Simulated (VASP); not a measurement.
```
CELL_PARAMETERS angstrom
      1.66119    -2.87726     0.00000
      1.66119     2.87726     0.00000
      0.00000     0.00000     5.23251
ATOMIC_POSITIONS crystal
  Y  0.33333 0.66667 0.25000
  Y  0.66667 0.33333 0.75000
```

Calculation: LDA (Ceperley-Alder, Perdew-Zunger), VASP's LDA PAW potentials (set 64) (plane waves; VASP). Run with 500 eV cut-off, 13×13×7 Γ-centred mesh, first-order Methfessel-Paxton smearing of 0.10 eV, potentials Y_sv.

The ions, cell shape and volume at an external pressure of 10.0 GPa are relaxed. What does this cell relax into?

```
CELL_PARAMETERS angstrom
      1.65478    -2.86617     0.00000
      1.65478     2.86617     0.00000
      0.00000     0.00000     5.25762
ATOMIC_POSITIONS crystal
  Y  0.33333 0.66667 0.25000
  Y  0.66667 0.33333 0.75000
```
Space group P6_3/mmc (194), at a tolerance of 0.03 Å.

The relaxation stopped at 10.12 GPa, slightly past the target pressure, so the cell is slightly too small for 10 GPa.

The crystal is elemental yttrium in the hcp structure. This run relaxes it under an external pressure of 10 GPa. Symmetry was kept, so distortions that lower it aren't found.
